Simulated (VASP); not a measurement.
# Hf2BPCO2 (an interface model) in VASP: single point with LDA

Aim: the single point of Hf2BPCO2 (an interface model) with LDA.

Everything below comes from runs of VASP 6.6.1. Logs are shortened: lines on timing, memory, paths and dates and some standing lists are left out, and cuts for length are marked.

**1. The cell of the first run**

The cell holds layers of an interface, 7 atoms: a = 3.199 Å, b = 3.199 Å, c = 22.580 Å, α = 90.00°, β = 90.00°, γ = 120.00°.

**2. Single point, LDA**

Input file INCAR:

```
SYSTEM = Hf2BPCO2
PREC = Accurate
ENCUT = 520
EDIFF = 1E-6
ISMEAR = 0
SIGMA = 0.04
LREAL = .False.
LASPH = .True.
NELM = 120
ALGO = Normal
ISIF = 2
LWAVE = .False.
LCHARG = .False.
LDIPOL = .True.
IDIPOL = 3
DIPOL = 0.5 0.5 0.499
NBANDS = 31
GGA_COMPAT = .False.
NELMDL = -8
```

Input file KPOINTS:

```
Automatic mesh
0
Gamma
  12 12 1
  0 0 0
```

Input file POSCAR:

```
Hf2BPCO2
1.0
    3.1990760205      0.0000000000      0.0000000000
   -1.5995380103      2.7704811023      0.0000000000
    0.0000000000      0.0000000000     22.5800000000
B P O Hf C
1 1 2 2 1
Direct
    0.3333333333      0.6666666667      0.3300910764
    0.6666666667      0.3333333333      0.3304228487
    0.0000000000      0.0000000000      0.4659105177
    0.3333333333      0.6666666667      0.6685019456
    0.3333333333      0.6666666667      0.5068505660
    0.0000000000      0.0000000000      0.6275104773
    0.6666666667      0.3333333333      0.5671696098
```

Potentials or basis: VASP PAW LDA potentials, release 64 (B, P, O, Hf_pv, C).

Run with:

```
$ cat potpaw_LDA.64/B/POTCAR potpaw_LDA.64/P/POTCAR potpaw_LDA.64/O/POTCAR potpaw_LDA.64/Hf_pv/POTCAR potpaw_LDA.64/C/POTCAR > POTCAR
$ mpirun -np 1 vasp_std > vasp.out
```

OUTCAR:

```text
SYSTEM = Hf2BPCO2
   PREC = Accurate
   ENCUT = 520
   EDIFF = 1E-6
   ISMEAR = 0
   LREAL = .False.
   LASPH = .True.
   NELM = 120
   ISIF = 2
   NELMDL = -8

 ion  position               nearest neighbor table
   1  0.333  0.667  0.330-   2 1.85   2 1.85   2 1.85
   2  0.667  0.333  0.330-   1 1.85   1 1.85   1 1.85
   3  0.000  0.000  0.466-   5 2.07   5 2.07   5 2.07
   4  0.333  0.667  0.669-   6 2.07   6 2.07   6 2.07
   5  0.333  0.667  0.507-   3 2.07   3 2.07   3 2.07   7 2.29   7 2.29   7 2.29   6 3.29   6 3.29
                             6 3.29
   6  0.000  0.000  0.628-   4 2.07   4 2.07   4 2.07   7 2.30   7 2.30   7 2.30   5 3.29   5 3.29
                             5 3.29
   7  0.667  0.333  0.567-   5 2.29   5 2.29   5 2.29   6 2.30   6 2.30   6 2.30

  LATTYP: Found a hexagonal cell.
 ALAT       =     3.1990760205
 C/A-ratio  =     7.0582880355

  Lattice vectors:

 A1 = (   3.1990760205,   0.0000000000,   0.0000000000)
 A2 = (  -1.5995380103,   2.7704811023,   0.0000000000)
 A3 = (   0.0000000000,   0.0000000000,  22.5800000000)

Analysis of symmetry for initial positions (statically):
=====================================================================
 Subroutine PRICEL returns:
 Original cell was already a primitive cell.

 Routine SETGRP: Setting up the symmetry group for a
 hexagonal supercell.

 Subroutine GETGRP returns: Found  6 space group operations
 (whereof  6 operations were pure point group operations)
 out of a pool of 24 trial point group operations.

The static configuration has the point symmetry C_3v.

Analysis of symmetry for dynamics (positions and initial velocities):
=====================================================================
 Subroutine PRICEL returns:
 Original cell was already a primitive cell.

 Routine SETGRP: Setting up the symmetry group for a
 hexagonal supercell.

 Subroutine GETGRP returns: Found  6 space group operations
 (whereof  6 operations were pure point group operations)
 out of a pool of 24 trial point group operations.

The dynamic configuration has the point symmetry C_3v.

 Subroutine INISYM returns: Found  6 space group operations
 (whereof  6 operations are pure point group operations),
 and found     1 'primitive' translations

----------------------------------------------------------------------------------------

                                     Primitive cell

  volume of cell :     200.1261

  direct lattice vectors                    reciprocal lattice vectors
     3.199076021  0.000000000  0.000000000     0.312590258  0.180474070  0.000000000
    -1.599538010  2.770481102  0.000000000     0.000000000  0.360948140  0.000000000
     0.000000000  0.000000000 22.580000000     0.000000000  0.000000000  0.044286980

  length of vectors
     3.199076021  3.199076020 22.580000000     0.360948140  0.360948140  0.044286980

  position of ions in fractional coordinates (direct lattice)
     0.333333333  0.666666667  0.330091076
     0.666666667  0.333333333  0.330422849
     0.000000000  0.000000000  0.465910518
     0.333333333  0.666666667  0.668501946
     0.333333333  0.666666667  0.506850566
     0.000000000  0.000000000  0.627510477
     0.666666667  0.333333333  0.567169610

  ion indices of the primitive-cell ions
   primitive index   ion index
                 1           1
                 2           2
                 3           3
                 4           4
                 5           5
                 6           6
                 7           7

----------------------------------------------------------------------------------------

 KPOINTS: Automatic mesh

Automatic generation of k-mesh.
 Grid dimensions read from file:
 generate k-points for:   12   12    1

 Generating k-lattice:

  Cartesian coordinates                     Fractional coordinates (reciprocal lattice)
     0.026049188  0.015039506  0.000000000     0.083333333 -0.000000000  0.000000000
     0.000000000  0.030079012  0.000000000     0.000000000  0.083333333  0.000000000
     0.000000000  0.000000000  0.044286980     0.000000000  0.000000000  1.000000000

  Length of vectors
     0.030079012  0.030079012  0.044286980

  Shift w.r.t. Gamma in fractional coordinates (k-lattice)
     0.000000000  0.000000000  0.000000000

 Subroutine IBZKPT returns following result:
 ===========================================

 Found     19 irreducible k-points:

 Following reciprocal coordinates:
            Coordinates               Weight
  0.000000  0.000000  0.000000      1.000000
  0.083333 -0.000000  0.000000      6.000000
  0.166667  0.000000  0.000000      6.000000
  0.250000 -0.000000  0.000000      6.000000
  0.333333  0.000000  0.000000      6.000000
  0.416667 -0.000000  0.000000      6.000000
[... 11 lines left out ...]
  0.333333  0.250000  0.000000     12.000000
  0.333333  0.333333  0.000000      2.000000
   k-points           NKPTS =     19   k-points in BZ     NKDIM =     19   number of bands    NBANDS=     31
   number of dos      NEDOS =    301   number of ions     NIONS =      7
   total plane-waves  NPLWV =  96768
   dimension x,y,z NGX =    24 NGY =   24 NGZ =  168
   dimension x,y,z NGXF=    48 NGYF=   48 NGZF=  336
   ions per type =               1   1   2   2   1
   NGX,Y,Z   is equivalent  to a cutoff of  12.47, 12.47, 12.37 a.u.
   NGXF,Y,Z  is equivalent  to a cutoff of  24.94, 24.94, 24.74 a.u.
 SYSTEM =  Hf2BPCO2
   PREC   = accura    normal or accurate (medium, high low for compatibility)
   ISTART =      0    job   : 0-new  1-cont  2-samecut
   ICHARG =      2    charge: 1-file 2-atom 10-const
   ISPIN  =      1    spin polarized calculation?
   LNONCOLLINEAR =      F non collinear calculations
   LSORBIT =      F    spin-orbit coupling
   LASPH  =      T    aspherical Exc in radial PAW
   ENCUT  =  520.0 eV  38.22 Ry    6.18 a.u.   5.95  5.95 41.98*2*pi/ulx,y,z
   NELM   =    120;   NELMIN=  2; NELMDL= -8     # of ELM steps
   EDIFF  = 0.1E-05   stopping-criterion for ELM
   LREAL  =      F    real-space projection
   EDIFFG = 0.1E-04   stopping-criterion for IOM
   NSW    =      0    number of steps for IOM
   IBRION =     -1    ionic relax: 0-MD 1-quasi-New 2-CG
   NFREE  =      0    steps in history (QN), initial steepest desc. (CG)
   ISIF   =      2    stress and relaxation
   ISYM   =      2    0-nonsym 1-usesym 2-fastsym
   POTIM  = 0.5000    time-step for ionic-motion
   TEBEG  =    0.0;   TEEND  =   0.0 temperature during run
   PSTRESS=    0.0 pullay stress
   NELECT =      44.0000    total number of electrons
   NUPDOWN=      -1.0000    fix difference up-down
   EMIN   =  10.00;   EMAX   =-10.00  energy-range for DOS
   EFERMI =   0.00;   METHOD = LEGACY
   ISMEAR =     0;   SIGMA  =   0.04  broadening in eV -4-tet -1-fermi 0-gaus
   EFERMI_NEDOS =   21; number of points for ismear=-14 and -15
   IALGO  =     38    algorithm
   IMIX   =      4    mixing-type and parameters
     AMIX     =   0.40;   BMIX     =  1.00
     AMIX_MAG =   1.60;   BMIX_MAG =  1.00
  volume/ion in A,a.u.               =      28.59       192.93
  Fermi-wavevector in a.u.,A,eV,Ry     =   0.988078  1.867196 13.283338  0.976298
  Thomas-Fermi vector in A             =   2.119578
   LORBIT       =      0    0 simple, 1 ext, 2 COOP (PROOUT), +10 PAW based schemes
   GGA     = CA    functional components
   LHFCALC =     F    Hartree Fock is set to
   AEXX    =    0.0000 exact exchange contribution
   IVDW    =     0    specifies the selected vdW correction
   LEPSILON=     F    determine dielectric tensor
   LRPA    =     F    only Hartree local field effects (RPA)
 non-spin polarized calculation
 Gauss-broadening in eV      SIGMA  =   0.04
  energy-cutoff  :      520.00
  volume of cell :      200.13
 maximum number of plane-waves:      5431
 NGX is ok and might be reduce to    24
   NGX = 11   NGY = 11   NGZ = 83

 number of electron      44.0000009 magnetization

 dipolmoment           0.000000      0.000000      0.003630 electrons x Angstroem

 Free energy of the ion-electron system (eV)
  ---------------------------------------------------
  ext. energy  EPLUGINS =         0.00000000
  ---------------------------------------------------
  free energy    TOTEN  =       -68.28094521 eV

  energy without entropy =      -68.28094521  energy(sigma->0) =      -68.28094521

 E-fermi :  -0.5372     XC(G=0):  -5.6099

 val. band max:       -0.7163696123   @ k =   0.3333   0.3333   0.0000
 cond. band min:      -0.0924918315   @ k =   0.5000  -0.0000   0.0000
 fundamental gap:      0.6238777808
 Fermi energy:        -0.5372396727

 k-point     1 :       0.0000    0.0000    0.0000
  band No.  band energies     occupation
      1     -31.4591      2.00000
      2     -31.1189      2.00000
      3     -30.8798      2.00000
      4     -30.8798      2.00000
      5     -30.8492      2.00000
      6     -30.8492      2.00000
[... 23 lines left out ...]
     30       3.9625      0.00000
     31       3.9625      0.00000

 k-point     2 :       0.0833   -0.0000    0.0000
  band No.  band energies     occupation
      1     -31.4422      2.00000
      2     -31.1290      2.00000
      3     -30.9266      2.00000
      4     -30.9102      2.00000
      5     -30.8940      2.00000
      6     -30.8583      2.00000
[... 23 lines left out ...]
     30       3.7924      0.00000
     31       4.2436      0.00000

 k-point     3 :       0.1667    0.0000    0.0000
  band No.  band energies     occupation
      1     -31.3949      2.00000
      2     -31.2030      2.00000
      3     -31.0817      2.00000
      4     -30.9952      2.00000
      5     -30.9312      2.00000
      6     -30.8845      2.00000
[... 23 lines left out ...]
     30       3.9718      0.00000
     31       4.5187      0.00000

 k-point     4 :       0.2500   -0.0000    0.0000
  band No.  band energies     occupation
      1     -31.3821      2.00000
      2     -31.3269      2.00000
      3     -31.2959      2.00000
      4     -31.0143      2.00000
      5     -30.9798      2.00000
      6     -30.9215      2.00000
[... 23 lines left out ...]
     30       4.3487      0.00000
     31       4.5674      0.00000

 k-point     5 :       0.3333    0.0000    0.0000
  band No.  band energies     occupation
      1     -31.5774      2.00000
      2     -31.5004      2.00000
      3     -31.2499      2.00000
      4     -31.0270      2.00000
      5     -31.0150      2.00000
      6     -30.9591      2.00000
[... 23 lines left out ...]
     30       4.5745      0.00000
     31       5.1946      0.00000
[... 372 lines left out ...]
     30       4.7022      0.00000
     31       6.1501      0.00000

 k-point    17 :       0.2500    0.2500    0.0000
  band No.  band energies     occupation
      1     -31.5969      2.00000
      2     -31.5848      2.00000
      3     -31.2356      2.00000
      4     -31.1686      2.00000
      5     -31.1555      2.00000
      6     -31.0132      2.00000
[... 23 lines left out ...]
     30       5.4291      0.00000
     31       6.0050      0.00000

 k-point    18 :       0.3333    0.2500    0.0000
  band No.  band energies     occupation
      1     -31.6196      2.00000
      2     -31.5871      2.00000
      3     -31.3239      2.00000
      4     -31.2352      2.00000
      5     -31.1065      2.00000
      6     -31.0337      2.00000
[... 23 lines left out ...]
     30       5.7403      0.00000
     31       5.9935      0.00000

 k-point    19 :       0.3333    0.3333    0.0000
  band No.  band energies     occupation
      1     -31.5662      2.00000
      2     -31.5619      2.00000
      3     -31.4093      2.00000
      4     -31.2987      2.00000
      5     -31.0652      2.00000
      6     -31.0646      2.00000
[... 23 lines left out ...]
     30       5.6853      0.00000
     31       6.5156      0.00000

------------------------ aborting loop because EDIFF is reached ----------------------------------------

 vacuum level on the upper side and lower side of the slab       (xc-potential included)        -0.088        -0.193

  FORCE on cell =-STRESS in cart. coord.  units (eV):
  Direction    XX          YY          ZZ          XY          YZ          ZX
  --------------------------------------------------------------------------------------
  -------------------------------------------------------------------------------------
  Total        0.2930880      0.2930880     -0.4018725     -0.0000000      0.0000000     -0.0000000
  in kB        2.3464152      2.3464152     -3.2173266     -0.0000000      0.0000000     -0.0000000
  external PRESSURE =       0.4918346 kB  Pullay stress =       0.0000000 kB

 VOLUME and BASIS-vectors are now :
 -----------------------------------------------------------------------------
  energy-cutoff  :      520.00
  volume of cell :      200.13
      direct lattice vectors                 reciprocal lattice vectors
     3.199076021  0.000000000  0.000000000     0.312590258  0.180474070  0.000000000
    -1.599538010  2.770481102  0.000000000     0.000000000  0.360948140  0.000000000
     0.000000000  0.000000000 22.580000000     0.000000000  0.000000000  0.044286980

 POSITION                                       TOTAL-FORCE (eV/Angst)
 -----------------------------------------------------------------------------------
     -0.00000      1.84699      7.45346         0.000000     -0.000000     -0.000278
      1.59954      0.92349      7.46095         0.000000     -0.000000      0.000390
      0.00000      0.00000     10.52026         0.000000     -0.000000      0.148338
     -0.00000      1.84699     15.09477        -0.000000      0.000000     -0.149930
     -0.00000      1.84699     11.44469        -0.000000     -0.000000     -0.127376
      0.00000      0.00000     14.16919         0.000000     -0.000000      0.124470
      1.59954      0.92349     12.80669        -0.000000     -0.000000      0.004385
 -----------------------------------------------------------------------------------
    total drift:                                0.000000     -0.000000     -0.000029

  FREE ENERGIE OF THE ION-ELECTRON SYSTEM (eV)
  ---------------------------------------------------
  free  energy   TOTEN  =       -68.2809452108 eV

  energy  without entropy=      -68.2809452108  energy(sigma->0) =      -68.28094521

 vacuum level on the upper side and lower side of the slab         4.603         4.502
```

Wall time 3.9 min (1 thread of Intel Xeon (Emerald Rapids), shared host); peak memory 0.33 GiB.

What came out:

```yaml
Free_energy: -68.2809 eV
Largest_force: 0.150 eV/Å
Band_gap_on_the_k_mesh: 0.62 eV (least direct gap 0.76 eV)
```

Forces on the atoms (eV/Å):
```
B    0.000  0.000  0.000
P    0.000  0.000  0.000
O    0.000  0.000  0.148
O    0.000  0.000 -0.150
Hf   0.000  0.000 -0.127
Hf   0.000  0.000  0.124
C    0.000  0.000  0.004
```

Caveat: semilocal functionals underestimate gaps, and a narrow one can read as zero; spin-orbit coupling is left out, which moves the levels of the heavy elements.
